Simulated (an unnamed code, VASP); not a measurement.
# Cross-check of SiO2 (amorphous SiO2) between VASP and the unnamed code, part 2 of 2

One calculation is typed for both programs; each brings its own data sets. How far apart do they land? Of the first pair: The cell is taken from a series of runs on this material, whose earlier steps may have relaxed, scaled, displaced or heated it; both programs get it as it stands.

VASP 6.6.1 and the unnamed code.

So far. Step 2 (VASP: single point, PBE, pair 1): The run ends at a pressure of 3.79 GPa, with forces up to 1.6 eV/Å.

## Step 6: VASP: single point, PBE, start cell, pair 2

Level of this step: PBE; plane waves and PAW (Si, O) (VASP).

The same cell, functional, mesh and smearing now go to VASP, with its own data sets.

INCAR

```
SYSTEM = SiO2
PREC = Accurate
ENCUT = 520
EDIFF = 1E-06
NELM = 120
ISMEAR = -1
SIGMA = 0.025
LREAL = Auto
ALGO = Normal
GGA = PE
NBANDS = 328
LORBIT = 11
LWAVE = .FALSE.
LCHARG = .FALSE.
ISIF = 2
LASPH = .TRUE.
GGA_COMPAT = .FALSE.
EFERMI = MIDGAP
NCORE = 2
```

POSCAR

```
SiO2
1.0
   10.9227000000      0.0000000000      0.0000000000
    0.0000000000     10.9227000000      0.0000000000
    0.0000000000      0.0000000000     10.9227000000
Si O
32 64
Direct
    0.7073983539      0.5648420262      0.6980416930
    0.4794693620      0.5845441146      0.4327226785
    0.2592124658      0.4857407051      0.3457570015
    0.4336656687      0.5036483653      0.7033242696
    0.1882410027      0.3335622145      0.7222756278
    0.4036273083      0.0814816849      0.0201140744
    0.7465919599      0.7284645738      0.9261263241
    0.2916037244      0.9662903861      0.4635026138
    0.8643284170      0.4009173556      0.2902212823
    0.5097457588      0.3403737171      0.0861325496
    0.0555723402      0.7666785685      0.1923242422
    0.2410942349      0.2380089172      0.4519212283
    0.6580973569      0.7623115164      0.5146255047
    0.5559156619      0.8699955139      0.0889981415
    0.9178133612      0.3897662666      0.7892737144
    0.6062603569      0.3388264806      0.3624836350
    0.8955478041      0.9751068875      0.9104983200
    0.1719904419      0.0799344484      0.8468968295
    0.8521427852      0.1237697639      0.6800424803
    0.1230739652      0.6350993802      0.9537110788
    0.0742124200      0.9705475752      0.6179424501
    0.7001840204      0.9540772886      0.3341389949
    0.2347771155      0.4169207247      0.0876614756
    0.3139242129      0.8988528477      0.1948327794
    0.5999157717      0.1245113388      0.5349318392
    0.0278868778      0.5949810944      0.4320909665
    0.0820035339      0.2225182418      0.2160088623
    0.7721808710      0.4631913355      0.0276030652
    0.4778214178      0.9175844800      0.6638102301
    0.3222554863      0.7354774918      0.8009283419
[... 60 atom lines left out ...]
    0.4193560200      0.5527021707      0.5647504738
    0.3170369963      0.1123897937      0.4632737327
    0.8026586833      0.4629441438      0.1721369259
    0.3360615965      0.0382231500      0.1454585405
    0.5750318145      0.4798721928      0.3919635255
    0.6002636711      0.8437108041      0.6240398436
```

KPOINTS

```
Automatic mesh
0
Gamma
1 1 1
0 0 0
```

The projector-augmented-wave data sets are Si and O (PBE family, release 64).

Command:

```bash
$ mpirun -np 8 vasp_gam
```

Numbers of over 12 decimals in the logs are rounded to 6 here.

Log:

```text
[... set-up lines as in an earlier step ...]
 entering main loop
       N       E                     dE             d eps       ncg     rms          rms(c)
DAV:   1     0.466858898336E+04    0.46686E+04   -0.30507E+05   672   0.152E+03
DAV:   2    -0.455112740681E+03   -0.51237E+04   -0.49666E+04   808   0.374E+02
DAV:   3    -0.845965632511E+03   -0.39085E+03   -0.38851E+03   792   0.111E+02
DAV:   4    -0.853546302896E+03   -0.75807E+01   -0.75528E+01   792   0.166E+01
[...]
DAV:  17    -0.750051360516E+03   -0.24518E-05   -0.37672E-05   776   0.149E-02    0.135E-02
DAV:  18    -0.750051359516E+03    0.10004E-05   -0.24345E-06   552   0.414E-03    0.690E-03
DAV:  19    -0.750051359404E+03    0.11195E-06   -0.18455E-06   520   0.400E-03
   1 F= -.75005136E+03 E0= -.75005136E+03  d E =0.000000E+00
```

Hardware: 8 MPI ranks of AMD EPYC 9R45 (Zen 5), shared host.

Parts of OUTCAR (step 6):

```text
  Total       17.3217704     41.6066814     33.6509492    -21.9912103     10.0245036     13.8204662
  in kB       21.2967260     51.1544763     41.3730830    -27.0376970     12.3249010     16.9919515
  external PRESSURE =      37.9414284 kB  Pullay stress =       0.0000000 kB

 POSITION                                       TOTAL-FORCE (eV/Angst)
 -----------------------------------------------------------------------------------
      7.72670      6.16960      7.62450        -0.398189      0.075265      0.529726
      5.23710      6.38480      4.72650         0.338999     -0.794695      0.842087
      2.83130      5.30560      3.77660        -0.186317     -0.498048      0.284330
      4.73680      5.50120      7.68220        -0.315038      0.091924     -0.364816
      2.05610      3.64340      7.88920         0.425702     -0.317999     -0.258056
      4.40870      0.89000      0.21970         0.109364     -0.292768      0.339240
      8.15480      7.95680     10.11580         0.064320      0.038907     -0.012417
      3.18510     10.55450      5.06270         0.145369      0.094951      0.182861
      9.44080      4.37910      3.17000         0.271665     -0.019827     -0.229865
      5.56780      3.71780      0.94080         0.636732     -0.055031      0.261691
      0.60700      8.37420      2.10070         0.307184      0.244063      0.616257
      2.63340      2.59970      4.93620        -0.691009      0.142055      0.078067
[...]
9.28980      0.31920      0.44130        -0.854604      0.537932      0.028405
[...]
-----------------------------------------------------------------------------------
    total drift:                               -0.061012     -0.010519     -0.002991

  FREE ENERGIE OF THE ION-ELECTRON SYSTEM (eV)
  ---------------------------------------------------
  free  energy   TOTEN  =      -750.0513594040 eV

  energy  without entropy=     -750.0513594040  energy(sigma->0) =     -750.05135940

[... 2 parts as in an earlier step ...]

[... 1 further part left out ...]
[key lines of the parts left out:]
E-fermi :   3.2702
```

The run ends at a pressure of 3.79 GPa, with forces up to 1.6 eV/Å.

## Step 7: Differences

Forces on 9 of the 96 atoms, those with the largest forces and the largest differences (eV/Å; atoms numbered as in POSCAR):

```
atom         unnamed x, y, z            VASP x, y, z
 Si6    0.101, -0.332, 0.403    0.109, -0.293, 0.339
Si30  -0.892, -0.592, -0.666  -0.839, -0.554, -0.640
Si32     1.306, 0.144, 0.041     1.243, 0.107, 0.019
 O42    0.013, 1.115, -1.073    0.013, 1.126, -1.089
 O43     0.516, 0.652, 0.976     0.510, 0.664, 0.988
 O48  -0.159, -1.396, -0.046  -0.167, -1.407, -0.053
 O57   -1.199, -0.659, 0.154   -1.199, -0.660, 0.154
 O62    0.642, 0.456, -1.092    0.651, 0.459, -1.101
 O77   -0.563, 0.573, -1.078   -0.567, 0.583, -1.085
```

The forces differ by 16 meV/Å r.m.s., which is 3.5 % of the r.m.s. force of 0.453 eV/Å (both taken over all components).

## Step 8: VASP: single point, PBE, pair 3

A single point takes one fixed geometry, so differences don't come from the geometry; what else differs is listed under the comparison.

INCAR, as its differences from that of step 6:

```diff
@@ -2,3 +2,3 @@
 PREC = Accurate
-ENCUT = 520
+ENCUT = 600
 EDIFF = 1E-06
```

POSCAR

```
SiO2
1.0
   10.9227000000      0.0000000000      0.0000000000
    0.0000000000     10.9227000000      0.0000000000
    0.0000000000      0.0000000000     10.9227000000
Si O
32 64
Direct
    0.7009900000      0.5649100000      0.7024500000
    0.4789200000      0.5816700000      0.4303200000
    0.2595900000      0.4851300000      0.3472000000
    0.4293300000      0.5057800000      0.7028500000
    0.1838600000      0.3353600000      0.7232700000
    0.4034500000      0.0798100000      0.0197000000
    0.7483700000      0.7288600000      0.9269700000
    0.2879200000      0.9700200000      0.4637500000
    0.8622400000      0.4013000000      0.2921700000
    0.5110600000      0.3376800000      0.0879300000
    0.0596600000      0.7642300000      0.1898700000
    0.2405900000      0.2417000000      0.4530400000
    0.6549500000      0.7581000000      0.5121200000
    0.5577600000      0.8736000000      0.0897800000
    0.9136100000      0.3889200000      0.7924900000
    0.6074700000      0.3356600000      0.3635400000
    0.8964500000      0.9746900000      0.9127500000
    0.1704100000      0.0790300000      0.8453800000
    0.8509100000      0.1233000000      0.6854600000
    0.1291700000      0.6388400000      0.9492600000
    0.0724600000      0.9702200000      0.6188800000
    0.7054400000      0.9498000000      0.3353300000
    0.2360200000      0.4189700000      0.0890000000
    0.3177400000      0.8984100000      0.1944100000
    0.6024100000      0.1217400000      0.5367700000
    0.0283300000      0.5935600000      0.4302400000
    0.0819500000      0.2266100000      0.2146100000
    0.7699800000      0.4620000000      0.0292000000
    0.4767100000      0.9178700000      0.6581900000
    0.3225500000      0.7401500000      0.7954500000
[... 60 atom lines left out ...]
    0.4148400000      0.5508300000      0.5617500000
    0.3202500000      0.1165500000      0.4679200000
    0.7990600000      0.4647200000      0.1744500000
    0.3343200000      0.0407100000      0.1474000000
    0.5776200000      0.4780100000      0.3922800000
    0.6010100000      0.8426100000      0.6228800000
```

KPOINTS is that of step 6.

Command:

```bash
$ mpirun -np 8 vasp_gam
```

Log:

```text
[... set-up lines as in an earlier step ...]
 entering main loop
       N       E                     dE             d eps       ncg     rms          rms(c)
DAV:   1     0.502540762486E+04    0.50254E+04   -0.32795E+05   664   0.171E+03
DAV:   2    -0.401610224979E+03   -0.54270E+04   -0.52286E+04   808   0.391E+02
DAV:   3    -0.841960409430E+03   -0.44035E+03   -0.43745E+03   792   0.117E+02
DAV:   4    -0.851072096569E+03   -0.91117E+01   -0.90732E+01   784   0.182E+01
[...]
DAV:  16    -0.751651310029E+03    0.97355E-05   -0.44686E-05   824   0.244E-02    0.116E-02
DAV:  17    -0.751651310892E+03   -0.86304E-06   -0.19601E-05   784   0.976E-03    0.112E-02
DAV:  18    -0.751651309900E+03    0.99247E-06   -0.44294E-06   712   0.524E-03
   1 F= -.75165131E+03 E0= -.75165131E+03  d E =0.000000E+00
```

OUTCAR, selected parts (step 8):

```text
  Total      -11.7573871     11.1148843      2.8861085    -20.0357639     12.2061219     14.1696875
  in kB      -14.4554423     13.6654996      3.5484053    -24.6335198     15.0071516     17.4213111
  external PRESSURE =       0.9194875 kB  Pullay stress =       0.0000000 kB

 POSITION                                       TOTAL-FORCE (eV/Angst)
 -----------------------------------------------------------------------------------
      7.65670      6.17034      7.67265         0.016049     -0.034146     -0.009060
      5.23110      6.35341      4.70026         0.012080      0.001288     -0.018264
      2.83542      5.29893      3.79236         0.002285      0.001273      0.008567
      4.68944      5.52448      7.67702        -0.019717     -0.044170      0.025214
      2.00825      3.66304      7.90006         0.020180      0.007928      0.014372
      4.40676      0.87174      0.21518        -0.004340      0.045889     -0.058500
      8.17422      7.96112     10.12502         0.004429      0.010083      0.024110
      3.14486     10.59524      5.06540         0.023260     -0.032463     -0.026050
      9.41799      4.38328      3.19129         0.008025      0.009777      0.010728
      5.58216      3.68838      0.96043         0.024549      0.015595     -0.019553
      0.65165      8.34746      2.07389        -0.012009     -0.008999      0.004217
      2.62789      2.64002      4.94842        -0.003341     -0.012222      0.023750
[...]
9.24847      0.34101      0.46815        -0.007471      0.004874     -0.006535
[...]
-----------------------------------------------------------------------------------
    total drift:                               -0.008443     -0.003040      0.003017

  FREE ENERGIE OF THE ION-ELECTRON SYSTEM (eV)
  ---------------------------------------------------
  free  energy   TOTEN  =      -751.6513098995 eV

  energy  without entropy=     -751.6513098995  energy(sigma->0) =     -751.65130990

[... 1 part as in an earlier step ...]

[... 2 further parts left out ...]
[key lines of the parts left out:]
E-fermi :   3.2452
```

The run ends at a pressure of 0.09 GPa, with forces up to 0.074 eV/Å.

## Step 9: unnamed code: single point, PBE, pair 3

The same cell, functional, mesh and smearing now go to the unnamed code, which takes its cutoff from its data sets.

The cell is taken from a series of runs on this material, whose earlier steps may have relaxed, scaled, displaced or heated it; both programs get it as it stands.

input.yaml

```yaml
crystal:
  lattice:
    - [10.9227, 0.0, 0.0]
    - [0.0, 10.9227, 0.0]
    - [0.0, 0.0, 10.9227]
  atoms:
    - { symbol: Si, position: [0.70099, 0.56491, 0.70245] }
    - { symbol: Si, position: [0.47892, 0.58167, 0.43032] }
    - { symbol: Si, position: [0.25959, 0.48513, 0.3472] }
    - { symbol: Si, position: [0.42933, 0.50578, 0.70285] }
    - { symbol: Si, position: [0.18386, 0.33536, 0.72327] }
    - { symbol: Si, position: [0.40345, 0.07981, 0.0197] }
    - { symbol: Si, position: [0.74837, 0.72886, 0.92697] }
    - { symbol: Si, position: [0.28792, 0.97002, 0.46375] }
    - { symbol: Si, position: [0.86224, 0.4013, 0.29217] }
    - { symbol: Si, position: [0.51106, 0.33768, 0.08793] }
    - { symbol: Si, position: [0.05966, 0.76423, 0.18987] }
    - { symbol: Si, position: [0.24059, 0.2417, 0.45304] }
    - { symbol: Si, position: [0.65495, 0.7581, 0.51212] }
    - { symbol: Si, position: [0.55776, 0.8736, 0.08978] }
    - { symbol: Si, position: [0.91361, 0.38892, 0.79249] }
    - { symbol: Si, position: [0.60747, 0.33566, 0.36354] }
    - { symbol: Si, position: [0.89645, 0.97469, 0.91275] }
    - { symbol: Si, position: [0.17041, 0.07903, 0.84538] }
    - { symbol: Si, position: [0.85091, 0.1233, 0.68546] }
    - { symbol: Si, position: [0.12917, 0.63884, 0.94926] }
    - { symbol: Si, position: [0.07246, 0.97022, 0.61888] }
    - { symbol: Si, position: [0.70544, 0.9498, 0.33533] }
    - { symbol: Si, position: [0.23602, 0.41897, 0.089] }
    - { symbol: Si, position: [0.31774, 0.89841, 0.19441] }
    - { symbol: Si, position: [0.60241, 0.12174, 0.53677] }
    - { symbol: Si, position: [0.02833, 0.59356, 0.43024] }
    - { symbol: Si, position: [0.08195, 0.22661, 0.21461] }
    - { symbol: Si, position: [0.76998, 0.462, 0.0292] }
    - { symbol: Si, position: [0.47671, 0.91787, 0.65819] }
    - { symbol: Si, position: [0.32255, 0.74015, 0.79545] }
[... 60 atom lines left out ...]
    - { symbol: O, position: [0.41484, 0.55083, 0.56175] }
    - { symbol: O, position: [0.32025, 0.11655, 0.46792] }
    - { symbol: O, position: [0.79906, 0.46472, 0.17445] }
    - { symbol: O, position: [0.33432, 0.04071, 0.1474] }
    - { symbol: O, position: [0.57762, 0.47801, 0.39228] }
    - { symbol: O, position: [0.60101, 0.84261, 0.62288] }
kpoints:
  mp_grid: { grid: [1, 1, 1] }
hamiltonian:
  xc: pbe
scf:
  occupations: { method: fermi_dirac, width: 0.025 }
output:
  forces: true
  stress: true
  populations: true
  dos:
    method: { smearing: { sigma: 0.08 } }
    de: 0.05
    projected: { site_lists: { O: [O], Si: [Si] } }
  eigenvalues: true
  write_density: true
  write_potential: true
  volumetric_format: npy
```

Command:

```bash
$ dft run input.yaml --threads 4 --pin off --max-ram 8192MiB --backend cpu --events-out ev --progress --plain --runs-dir out
```

Log:

```text
[...]
Crystal: 96 atoms, lattice volume = 1303.137 Å³
Basis set: ecut = 420 eV, 25533 PW (Γ), exchange–correlation on 150×150×150 points (8 copies of the dense FFT grid, shifted against one another)
Bands: 352, of which v1, the nominal top of the filled ones, is band 256 counted from 1 (255 counted from 0)
Symmetry: 1 space group operations
[...]
k-points: 1
[...]
--- Löwdin populations: 96 sites ---
  site symbol       q [e]
     0     Si      2.2304
     1     Si      2.2220
     2     Si      2.2500
     3     Si      2.2192
     4     Si      2.2214
     5     Si      2.2156
     6     Si      2.1992
     7     Si      2.2153
[...]
92      O      6.7940
    93      O      6.7896
    94      O      6.7905
    95      O      6.7844
  spilling = 0.013703 (of n_electrons = 512.000000)
[key lines of the parts left out:]
SCF converged after 9 iterations
Free energy (F): -56763.061233 eV
Fermi energy:    4.587595 eV
P = ⅓ Tr σ = 0.2017 GPa (2.017 kbar)
```

The job ended after 25 s (4 threads of Arm Neoverse V1, shared host; peak memory 1.5 GiB).

## Step 10: Side by side

What differs besides the data sets and the points named for the pairs above, as far as they apply: the cutoff is 420 eV in the unnamed code and 600 eV in VASP (PREC = Accurate, projectors in real space). Total energies have different zeros and are not compared.

Compared:

```
              quantity  unnamed  VASP  difference
        pressure (GPa)    0.20   0.09       +0.11
gap on the k mesh (eV)   5.239  5.233      +0.007
```

The largest component of a force difference here is 61 meV/Å. A gap on the mesh is an upper bound, since the band edges may lie between its points.

## Step 11: Results

| Quantity | Value |
| --- | --- |
| r.m.s. force difference (single point, PBE, pair 1) | 3.4 % of the r.m.s. force |
| r.m.s. force difference (single point, PBE, start cell, pair 2) | 3.5 % of the r.m.s. force |
| r.m.s. force difference (single point, PBE, pair 3) | 15 meV/Å |

The r.m.s. force difference is 15 meV/Å (single point, PBE, pair 3), beyond the 12 meV/Å picked in this series as the mark of a large difference. What causes the difference of the single point, PBE, pair 1 pair stays open here. What causes the difference of the single point, PBE, start cell, pair 2 pair stays open here. What causes the difference of the single point, PBE, pair 3 pair stays open here. 1 further pair of this series is not shown here. Such differences can come from data sets, numerical settings and the points named under the comparisons, not from the functional's error against experiment.

[Lines on the potential files, build, host, timing and source positions are cut from VASP's logs without a mark.]

[Logs are printed without paths, hosts, clocks, repeated set-up lines and the standing remarks that a program may print on its own settings, such as how far it seeks lower states.]

[Hosts, paths, dates, database ids (printed as entryN), source tags and the programs' standing remarks are cut or masked in the printed files.]

[VASP runs that did not converge can be left out without a line of their own.]
